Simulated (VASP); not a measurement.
# YSb (Pm-3m) in VASP: further runs

The runs below take YSb through single point, with r2SCAN.

All numbers are computed with VASP 6.6.1; they aren't measurements. Logs are shortened: lines on timing, memory, paths and dates and some standing lists are left out, and cuts for length are marked.

## Step 1: The cell of the first run

The structure is cubic, space group Pm-3m (No. 221). Conventional cell: a = 3.802 Å, b = 3.802 Å, c = 3.802 Å, α = 90.00°, β = 90.00°, γ = 90.00°. Y (site symmetry m-3m) has 8 Sb at 3.29 Å and 6 Y at 3.80 Å within 4.3 Å. Sb (site symmetry m-3m) has 8 Y at 3.29 Å and 6 Sb at 3.80 Å within 4.3 Å.

## Step 2: Single point, r2SCAN

POSCAR

```
YSb
1.0
    3.8024323532      0.0000000000      0.0000000000
    0.0000000000      3.8024323532      0.0000000000
    0.0000000000      0.0000000000      3.8024323532
Y Sb
1 1
Direct
    0.0000000000      0.0000000000      0.0000000000
    0.5000000000      0.5000000000      0.5000000000
```

INCAR.step1

```
SYSTEM = YSb
PREC     = Accurate       ! precision mode
ENCUT    = 550            ! plane-wave cutoff, eV
ISMEAR   = -1             ! smearing method
SIGMA    = 0.02           ! smearing width, eV
LREAL    = .FALSE.        ! projectors in reciprocal space
LASPH    = .TRUE.         ! aspherical terms in the spheres
NELM     = 120            ! most SCF steps
NBANDS   = 15             ! bands
GGA      = PE             ! functional
ALGO     = Normal         ! electronic algorithm
EDIFF    = 1E-5           ! SCF threshold, eV
LWAVE    = .TRUE.         ! write WAVECAR
LCHARG   = .FALSE.        ! write CHGCAR
GGA_COMPAT= .FALSE.
```

INCAR.step2

```
SYSTEM = YSb
PREC     = Accurate       ! precision mode
ENCUT    = 550            ! plane-wave cutoff, eV
EDIFF    = 1E-6           ! SCF threshold, eV
ISMEAR   = -1             ! smearing method
SIGMA    = 0.02           ! smearing width, eV
LREAL    = .FALSE.        ! projectors in reciprocal space
LASPH    = .TRUE.         ! aspherical terms in the spheres
NELM     = 120            ! most SCF steps
ALGO     = Normal         ! electronic algorithm
ISIF     = 2              ! what is computed and relaxed
LWAVE    = .FALSE.        ! write WAVECAR
LCHARG   = .TRUE.         ! write CHGCAR
METAGGA  = R2SCAN         ! meta-GGA
LMIXTAU  = .TRUE.       
LELF     = .TRUE.         ! ELF
LVHAR    = .TRUE.       
NBANDS   = 15             ! bands
ISTART   = 1            
GGA_COMPAT= .FALSE.
```

KPOINTS

```
Automatic mesh
0
G
  4 4 4
  0 0 0
```

Potentials or basis: VASP PAW PBE potentials, release 64 (Y_sv, Sb).

Launch:

```bash
> cat potpaw_PBE.64/Y_sv/POTCAR potpaw_PBE.64/Sb/POTCAR > POTCAR
> cp INCAR.step1 INCAR
> mpirun -np 1 vasp_std > vasp.out
> cp INCAR.step2 INCAR
> mpirun -np 1 vasp_std > vasp.out
```

OUTCAR:

```text
SYSTEM = YSb
   PREC = Accurate
   ENCUT = 550
   EDIFF = 1E-6
   ISMEAR = -1
   LREAL = .FALSE.
   LASPH = .TRUE.
   NELM = 120
   ISIF = 2
   METAGGA = R2SCAN
   ISTART = 1

 ion  position               nearest neighbor table
   1  0.000  0.000  0.000-   2 3.29   2 3.29   2 3.29   2 3.29   2 3.29   2 3.29   2 3.29   2 3.29

   2  0.500  0.500  0.500-   1 3.29   1 3.29   1 3.29   1 3.29   1 3.29   1 3.29   1 3.29   1 3.29

  LATTYP: Found a simple cubic cell.
 ALAT       =     3.8024323532

  Lattice vectors:

 A1 = (   3.8024323532,   0.0000000000,   0.0000000000)
 A2 = (   0.0000000000,   3.8024323532,   0.0000000000)
 A3 = (   0.0000000000,   0.0000000000,   3.8024323532)

Analysis of symmetry for initial positions (statically):
=====================================================================
 Subroutine PRICEL returns:
 Original cell was already a primitive cell.

 Routine SETGRP: Setting up the symmetry group for a
 simple cubic supercell.

 Subroutine GETGRP returns: Found 48 space group operations
 (whereof 48 operations were pure point group operations)
 out of a pool of 48 trial point group operations.

The static configuration has the point symmetry O_h .

Analysis of symmetry for dynamics (positions and initial velocities):
=====================================================================
 Subroutine PRICEL returns:
 Original cell was already a primitive cell.

 Routine SETGRP: Setting up the symmetry group for a
 simple cubic supercell.

 Subroutine GETGRP returns: Found 48 space group operations
 (whereof 48 operations were pure point group operations)
 out of a pool of 48 trial point group operations.

The dynamic configuration has the point symmetry O_h .

 Subroutine INISYM returns: Found 48 space group operations
 (whereof 48 operations are pure point group operations),
 and found     1 'primitive' translations

----------------------------------------------------------------------------------------

                                     Primitive cell

  volume of cell :      54.9774

  direct lattice vectors                    reciprocal lattice vectors
     3.802432353  0.000000000  0.000000000     0.262989557  0.000000000  0.000000000
     0.000000000  3.802432353  0.000000000     0.000000000  0.262989557  0.000000000
     0.000000000  0.000000000  3.802432353     0.000000000  0.000000000  0.262989557

  length of vectors
     3.802432353  3.802432353  3.802432353     0.262989557  0.262989557  0.262989557

  position of ions in fractional coordinates (direct lattice)
     0.000000000  0.000000000  0.000000000
     0.500000000  0.500000000  0.500000000

  ion indices of the primitive-cell ions
   primitive index   ion index
                 1           1
                 2           2

----------------------------------------------------------------------------------------

 KPOINTS: Automatic mesh

Automatic generation of k-mesh.
 Grid dimensions read from file:
 generate k-points for:    4    4    4

 Generating k-lattice:

  Cartesian coordinates                     Fractional coordinates (reciprocal lattice)
     0.065747389  0.000000000  0.000000000     0.250000000  0.000000000  0.000000000
     0.000000000  0.065747389  0.000000000     0.000000000  0.250000000  0.000000000
     0.000000000  0.000000000  0.065747389     0.000000000  0.000000000  0.250000000

  Length of vectors
     0.065747389  0.065747389  0.065747389

  Shift w.r.t. Gamma in fractional coordinates (k-lattice)
     0.000000000  0.000000000  0.000000000

 Subroutine IBZKPT returns following result:
 ===========================================

 Found     10 irreducible k-points:

 Following reciprocal coordinates:
            Coordinates               Weight
  0.000000  0.000000  0.000000      1.000000
  0.250000  0.000000  0.000000      6.000000
  0.500000  0.000000  0.000000      3.000000
  0.250000  0.250000  0.000000     12.000000
  0.500000  0.250000  0.000000     12.000000
  0.500000  0.500000  0.000000      3.000000
  0.250000  0.250000  0.250000      8.000000
  0.500000  0.250000  0.250000     12.000000
  0.500000  0.500000  0.250000      6.000000
  0.500000  0.500000  0.500000      1.000000
   k-points           NKPTS =     10   k-points in BZ     NKDIM =     10   number of bands    NBANDS=     15
   number of dos      NEDOS =    301   number of ions     NIONS =      2
   total plane-waves  NPLWV =  27000
   dimension x,y,z NGX =    30 NGY =   30 NGZ =   30
   dimension x,y,z NGXF=    60 NGYF=   60 NGZF=   60
   ions per type =               1   1
   NGX,Y,Z   is equivalent  to a cutoff of  13.12, 13.12, 13.12 a.u.
   NGXF,Y,Z  is equivalent  to a cutoff of  26.23, 26.23, 26.23 a.u.
 SYSTEM =  YSb
   PREC   = accura    normal or accurate (medium, high low for compatibility)
   ISTART =      1    job   : 0-new  1-cont  2-samecut
   ICHARG =      0    charge: 1-file 2-atom 10-const
   ISPIN  =      1    spin polarized calculation?
   LNONCOLLINEAR =      F non collinear calculations
   LSORBIT =      F    spin-orbit coupling
   LASPH  =      T    aspherical Exc in radial PAW
   ENCUT  =  550.0 eV  40.42 Ry    6.36 a.u.   7.27  7.27  7.27*2*pi/ulx,y,z
   NELM   =    120;   NELMIN=  2; NELMDL=  0     # of ELM steps
   EDIFF  = 0.1E-05   stopping-criterion for ELM
   LREAL  =      F    real-space projection
   EDIFFG = 0.1E-04   stopping-criterion for IOM
   NSW    =      0    number of steps for IOM
   IBRION =     -1    ionic relax: 0-MD 1-quasi-New 2-CG
   NFREE  =      0    steps in history (QN), initial steepest desc. (CG)
   ISIF   =      2    stress and relaxation
   ISYM   =      2    0-nonsym 1-usesym 2-fastsym
   POTIM  = 0.5000    time-step for ionic-motion
   TEBEG  =    0.0;   TEEND  =   0.0 temperature during run
   PSTRESS=    0.0 pullay stress
   NELECT =      16.0000    total number of electrons
   NUPDOWN=      -1.0000    fix difference up-down
   EMIN   =  10.00;   EMAX   =-10.00  energy-range for DOS
   EFERMI =   0.00;   METHOD = LEGACY
   ISMEAR =    -1;   SIGMA  =   0.02  broadening in eV -4-tet -1-fermi 0-gaus
   EFERMI_NEDOS =   21; number of points for ismear=-14 and -15
   IALGO  =     38    algorithm
   IMIX   =      4    mixing-type and parameters
     AMIX     =   0.40;   BMIX     =  1.00
     AMIX_MAG =   1.60;   BMIX_MAG =  1.00
  volume/ion in A,a.u.               =      27.49       185.50
  Fermi-wavevector in a.u.,A,eV,Ry     =   1.084892  2.050149 16.013941  1.176991
  Thomas-Fermi vector in A             =   2.220993
   LORBIT       =      0    0 simple, 1 ext, 2 COOP (PROOUT), +10 PAW based schemes
   METAGGA = R2SCAN    functional components
   LHFCALC =     F    Hartree Fock is set to
   AEXX    =    0.0000 exact exchange contribution
   IVDW    =     0    specifies the selected vdW correction
   LEPSILON=     F    determine dielectric tensor
   LRPA    =     F    only Hartree local field effects (RPA)
 non-spin polarized calculation
  energy-cutoff  :      550.00
  volume of cell :       54.98
 maximum number of plane-waves:      1640
 NGX is ok and might be reduce to    30
   NGX = 15   NGY = 15   NGZ = 15

 number of electron      16.0000001 magnetization

 Free energy of the ion-electron system (eV)
  ---------------------------------------------------
  ext. energy  EPLUGINS =         0.00000000
  ---------------------------------------------------
  free energy    TOTEN  =       -47.82449002 eV

  energy without entropy =      -47.81736434  energy(sigma->0) =      -47.82092718

 E-fermi :   6.1931     XC(G=0): -10.6309

 val. band max:        6.1795129369   @ k =   0.5000   0.2500   0.0000
 cond. band min:       6.5416394754   @ k =   0.0000   0.0000   0.0000
 fundamental gap:      0.3621265385
 Fermi energy:         6.1930911367

 k-point     1 :       0.0000    0.0000    0.0000
  band No.  band energies     occupation
      1     -38.5223      2.00000
      2     -17.7803      2.00000
      3     -17.7803      2.00000
      4     -17.7803      2.00000
      5      -4.7888      2.00000
      6       5.7949      2.00000
      7       5.7949      2.00000
      8       6.5416      0.00000
      9       6.5416      0.00000
     10       6.5416      0.00000
     11       9.5505      0.00000
     12       9.5505      0.00000
     13       9.5505      0.00000
     14      10.2144      0.00000
     15      15.2071      0.00000

 k-point     2 :       0.2500    0.0000    0.0000
  band No.  band energies     occupation
      1     -38.5169      2.00000
      2     -17.8787      2.00000
      3     -17.7699      2.00000
      4     -17.7699      2.00000
      5      -4.1863      2.00000
      6       2.9316      2.00000
      7       5.9576      1.99998
      8       5.9576      1.99998
      9       6.1407      1.86451
     10       8.0953      0.00000
     11       9.6530      0.00000
     12      10.5979      0.00000
     13      10.5979      0.00000
     14      12.1305      0.00000
     15      12.9829      0.00000

 k-point     3 :       0.5000    0.0000    0.0000
  band No.  band energies     occupation
      1     -38.5114      2.00000
      2     -17.9746      2.00000
      3     -17.7594      2.00000
      4     -17.7594      2.00000
      5      -3.3042      2.00000
      6       0.9010      2.00000
      7       5.5124      2.00000
      8       5.5124      2.00000
      9       6.5913      0.00000
     10       9.7621      0.00000
     11      10.6066      0.00000
     12      11.5189      0.00000
     13      11.9533      0.00000
     14      12.4662      0.00000
     15      12.4662      0.00000
[... 91 lines left out ...]
 k-point     9 :       0.5000    0.5000    0.2500
  band No.  band energies     occupation
      1     -38.4957      2.00000
      2     -17.9220      2.00000
      3     -17.9220      2.00000
      4     -17.8261      2.00000
      5      -2.2669      2.00000
      6       2.5358      2.00000
      7       2.5358      2.00000
      8       4.4365      2.00000
      9       6.8643      0.00000
     10       8.5759      0.00000
     11       8.5759      0.00000
     12      10.9897      0.00000
     13      11.7394      0.00000
     14      12.0810      0.00000
     15      13.9623      0.00000

 k-point    10 :       0.5000    0.5000    0.5000
  band No.  band energies     occupation
      1     -38.4907      2.00000
      2     -17.9064      2.00000
      3     -17.9064      2.00000
      4     -17.9064      2.00000
      5      -1.3957      2.00000
      6       2.2393      2.00000
      7       2.2393      2.00000
      8       2.2393      2.00000
      9       9.2793      0.00000
     10       9.2793      0.00000
     11       9.2793      0.00000
     12      11.0477      0.00000
     13      11.0477      0.00000
     14      12.8331      0.00000
     15      12.8331      0.00000

------------------------ aborting loop because EDIFF is reached ----------------------------------------

  FORCE on cell =-STRESS in cart. coord.  units (eV):
  Direction    XX          YY          ZZ          XY          YZ          ZX
  --------------------------------------------------------------------------------------
  -------------------------------------------------------------------------------------
  Total       -0.1035503     -0.1035503     -0.1035503      0.0000000      0.0000000      0.0000000
  in kB       -3.0177096     -3.0177096     -3.0177096      0.0000000      0.0000000      0.0000000
  external PRESSURE =      -3.0177096 kB  Pullay stress =       0.0000000 kB

 VOLUME and BASIS-vectors are now :
 -----------------------------------------------------------------------------
  energy-cutoff  :      550.00
  volume of cell :       54.98
      direct lattice vectors                 reciprocal lattice vectors
     3.802432353  0.000000000  0.000000000     0.262989557  0.000000000  0.000000000
     0.000000000  3.802432353  0.000000000     0.000000000  0.262989557  0.000000000
     0.000000000  0.000000000  3.802432353     0.000000000  0.000000000  0.262989557

 POSITION                                       TOTAL-FORCE (eV/Angst)
 -----------------------------------------------------------------------------------
      0.00000      0.00000      0.00000         0.000000      0.000000      0.000000
      1.90122      1.90122      1.90122         0.000000      0.000000      0.000000
 -----------------------------------------------------------------------------------
    total drift:                                0.000000     -0.000000     -0.000000

  FREE ENERGIE OF THE ION-ELECTRON SYSTEM (eV)
  ---------------------------------------------------
  free  energy   TOTEN  =       -47.8244900161 eV

  energy  without entropy=      -47.8173643425  energy(sigma->0) =      -47.82092718
```

Wall time 76 s (1 thread of Intel Xeon 8481C, shared host); peak memory 0.19 GiB.

What came out:

- Free energy: -47.8245 eV
- Pressure: -0.3 GPa
- Band gap on the k mesh: zero (bands 8 and 9 overlap by 0.40 eV)

Levels at points of the mesh, in eV from the Fermi level:
```csv
k point,band 6,band 7,band 8,band 9,band 10,band 11
"(0.00, 0.00, 0.00)",-0.40,-0.40,0.35,0.35,0.35,3.36
"(0.50, 0.00, 0.00)",-5.29,-0.68,-0.68,0.40,3.57,4.41
"(0.50, 0.50, 0.00)",-3.33,-3.33,-0.59,1.87,1.87,1.89
"(0.50, 0.50, 0.50)",-3.95,-3.95,-3.95,3.09,3.09,3.09
```

Caveat: the k points lie up to 0.41 Å⁻¹ apart; the structure was generated, so it needn't be the stable form of YSb; semilocal functionals underestimate gaps, and a narrow one can read as zero; the PAW data sets were made with another functional, which shifts forces and pressure a little; spin-orbit coupling is left out, which moves the levels of the heavy elements.

## Step 3: Single point, r2SCAN

POSCAR is that of step 2.

INCAR.step1

```
SYSTEM = YSb
  PREC = Accurate
  ENCUT = 550
  ISMEAR = -1
  SIGMA = 0.02
  LREAL = .False.
  LASPH = .True.
  NELM = 120
  NBANDS = 15
  GGA = PE
  ALGO = Normal
  EDIFF = 1E-5
  LWAVE = .True.
  LCHARG = .False.
  GGA_COMPAT = .False.
```

INCAR.step2

```
SYSTEM = YSb
  PREC = Accurate
  ENCUT = 550
  EDIFF = 1E-6
  ISMEAR = -1
  SIGMA = 0.02
  LREAL = .False.
  LASPH = .True.
  NELM = 120
  ALGO = Normal
  ISIF = 2
  LWAVE = .False.
  LCHARG = .False.
  METAGGA = R2SCAN
  LMIXTAU = .True.
  NBANDS = 15
  ISTART = 1
  GGA_COMPAT = .False.
```

KPOINTS

```
regular mesh
0
Gamma
  6 6 6
  0 0 0
```

Potentials or basis: VASP PAW PBE potentials, release 64 (Y_sv, Sb).

Launch:

```bash
> cat potpaw_PBE.64/Y_sv/POTCAR potpaw_PBE.64/Sb/POTCAR > POTCAR
> cp INCAR.step1 INCAR
> mpirun -np 1 vasp_std > vasp.out
> cp INCAR.step2 INCAR
> mpirun -np 1 vasp_std > vasp.out
```

Run time: 1.9 min. Hardware: 1 thread of Intel Xeon (Emerald Rapids), shared host; peak memory 0.19 GiB.

The run converged. Its results:

```yaml
Free_energy: -47.8623 eV
Pressure: 0.2 GPa
Band_gap_on_the_k_mesh: zero (bands 8 and 9 overlap by 0.40 eV)
```

Levels at points of the mesh, in eV from the Fermi level:
```tsv
k point	band 4	band 5	band 6	band 7	band 8	band 9	band 10	band 11	band 12	band 13
(0.00, 0.00, 0.00)	-24.17	-11.10	-0.56	-0.56	0.23	0.23	0.23	3.20	3.20	3.20
(0.50, 0.00, 0.00)	-24.15	-9.61	-5.43	-0.81	-0.81	0.23	3.41	4.25	5.20	5.61
(0.50, 0.50, 0.00)	-24.13	-9.12	-3.46	-3.46	-0.74	1.72	1.72	1.79	2.93	4.57
(0.50, 0.50, 0.50)	-24.29	-7.69	-4.08	-4.08	-4.08	2.93	2.93	2.93	4.68	4.68
```

Caveat: the structure was generated, so it needn't be the stable form of YSb; semilocal functionals underestimate gaps, and a narrow one can read as zero; the PAW data sets were made with another functional, which shifts forces and pressure a little; spin-orbit coupling is left out, which moves the levels of the heavy elements.

The gap in the log of VASP goes by the Fermi energy; the results here count the filled bands.